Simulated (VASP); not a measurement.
A 63-atom supercell of C (diamond) holds N on the C site with a neighbouring C vacancy in charge state +1. Two spin states are compared, each at its own fixed PBE geometry, with no relaxation in HSE06: a closed-shell one run without spin polarisation (0 μB), and one with the total moment held at 2 μB. These are HSE06 screened hybrid, VASP's PBE PAW potentials (set 64) (plane waves; VASP 6.6.1) values and carry that method's errors. Numerical set-up: PREC = Normal, LREAL = Auto, ISYM = 0, NELECT = 252.0, EDIFF = 1E-5, 400 eV cut-off, 1×1×1 Γ-centred mesh, Gaussian smearing of 0.050 eV, potentials C N.

The cell is charged, with a uniform compensating background. The supercell is sampled at Γ alone, which is coarse: total energies, pressure and levels can be off, energies of defects by several tenths of an eV.

Task: Which spin state lies lower, and by how much?

Result: The state with 0 μB lies lower, by 0.60 eV.

The cell is a supercell with a defect, built from C (diamond). The cell's shape comes from a PBE relaxation.
